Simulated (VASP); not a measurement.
Input:

```xyz
6
Lattice="1.7600 -3.0484 0.0000 1.7600 3.0484 0.0000 0.0000 0.0000 13.9600" Properties=species:S:1:pos:R:3 pbc="T T T"
Te     1.7276     1.0577    12.2414
Te     1.7526    -1.0183     5.3051
Te     1.7650    -1.0377     1.6878
Te     1.8092     1.0115     8.6818
Mo     1.7562     1.0537     3.4910
Mo     1.7494    -1.0670    10.4729
```

Computed with PBE GGA, VASP's PBE PAW potentials (set 64) (plane waves; VASP). Settings: 300 eV cut-off, 5×5×1 Γ-centred mesh, Fermi-Dirac smearing of 0.050 eV, potentials Te Mo_sv.

At this cut-off the stress carries a Pulay error, which pulls relaxed volumes low.

Task: Which forces act on the atoms, in eV/Å?

Result: 
```
atom      Fx      Fy      Fz
----  ------  ------  ------
Te1    0.176  -0.652   0.690
Te2    0.026   0.272   0.019
Te3   -0.065   0.397  -0.160
Te4   -0.433  -0.360  -0.397
Mo5    0.040  -0.676   0.132
Mo6    0.256   1.019  -0.283
```

Task: Give the stress tensor in GPa (positive for a compressed cell).

Result: 
```
 4.03   0.12   1.25
 0.12   2.07  -0.72
 1.25  -0.72   4.76
```
The pressure is its mean diagonal, 3.62 GPa.

The structure is a typed MoTe2 crystal. The cell was not relaxed at this level, atoms are displaced from their ideal sites. The k-mesh is coarse (spacing up to 0.45 per Å, 2π included), so the numbers may not be converged in it.
